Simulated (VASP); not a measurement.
All values below come from PW91 GGA, VASP's PBE PAW potentials (set 64) (plane waves; VASP).

VASP ran on this input.

POSCAR:
```
Yb
5.4010160
  0.0000000000   0.4999999588   0.4999999588
  0.4999999588   0.0000000000   0.4999999588
  0.4999999588   0.4999999588   0.0000000000
Yb
1
Cart
  0.0000000000   0.0000000000   0.0000000000
```

### KPOINTS
```
k-points along high-symmetry lines
15
Line-mode
Reciprocal
  0.000000   0.000000   0.000000 ! GAMMA
  0.500000   0.000000   0.500000 ! X

  0.500000   0.000000   0.500000 ! X
  0.625000   0.250000   0.625000 ! U

  0.375000   0.375000   0.750000 ! K
  0.000000   0.000000   0.000000 ! GAMMA

  0.000000   0.000000   0.000000 ! GAMMA
  0.500000   0.500000   0.500000 ! L

  0.500000   0.500000   0.500000 ! L
  0.500000   0.250000   0.750000 ! W

  0.500000   0.250000   0.750000 ! W
  0.500000   0.000000   0.500000 ! X
```

### INCAR
```
! general
SYSTEM =Yb
PREC   =Accurate
ENCUT  =520
LREAL  =.FALSE.   ! projection in real space or not
LASPH  =.TRUE.
ICHARG =11

! electronic loop
EDIFF  =1E-7   ! SCF stop (eV)
NELM   =100
ALGO   =Normal   ! blocked Davidson
LMAXMIX=6

! smearing
ISMEAR =0
SIGMA  =0.05   ! width (eV)

! functional
GGA    =91   ! PW91

! output
LWAVE  =.FALSE.
LCHARG =.FALSE.
LORBIT =11
```

POTCAR, in this order: Yb_2 (PBE.64 set). Program: vasp_std. Read from the step before: CHGCAR.

### Question
What will the output report for the number of irreducible k-points (NKPTS), largest plane-wave count, number of space-group operations, FFT grid (NGX, NGY, NGZ)?

### Answer

```json
{
 "number of irreducible k-points (NKPTS)": "90",
 "largest_plane_wave_count": "1070",
 "number_of_space_group_operations": "48",
 "FFT grid (NGX, NGY, NGZ)": "28 × 28 × 28"
}
```

The crystal is elemental Yb in the fcc structure. It was relaxed first. The 4f electrons are frozen in the core of the lanthanide potential, so the filled 4f levels are missing from the bands. The full 4f shell of divalent Yb carries no moment.
